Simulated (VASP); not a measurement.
Data:

```
CELL_PARAMETERS angstrom
      0.00000     3.28233     3.28233
      3.28233     0.00000     3.28233
      3.28233     3.28233     0.00000
ATOMIC_POSITIONS crystal
  Sn 0.00000 0.00000 0.00000
  Sn 0.25000 0.25000 0.25000
```

All values below come from r2SCAN meta-GGA, VASP's PBE PAW potentials (set 64) (plane waves; VASP). Numerical set-up: 400 eV cut-off, 9×9×9 Γ-centred mesh, first-order Methfessel-Paxton smearing of 0.10 eV, potentials Sn_d.

Unless said otherwise, spin-orbit coupling is left out, though it shifts the bands of the heavy elements here.

Task: What does the run give for the energy per atom (σ→0), band gap (on the k-mesh) with the smallest direct gap where there is one?

Result: 
```json
{
 "band gap (on the k-mesh)": "none (metal, semimetal or under 0.01 eV)",
 "energy per atom (σ→0)": "-24.745 eV/atom"
}
```

The absolute energy has meaning only against runs of the same code, potentials and settings.

The compound is Sn in the diamond structure, grey tin, stable below 13 °C. It was relaxed first. The start is the result of an earlier pass.
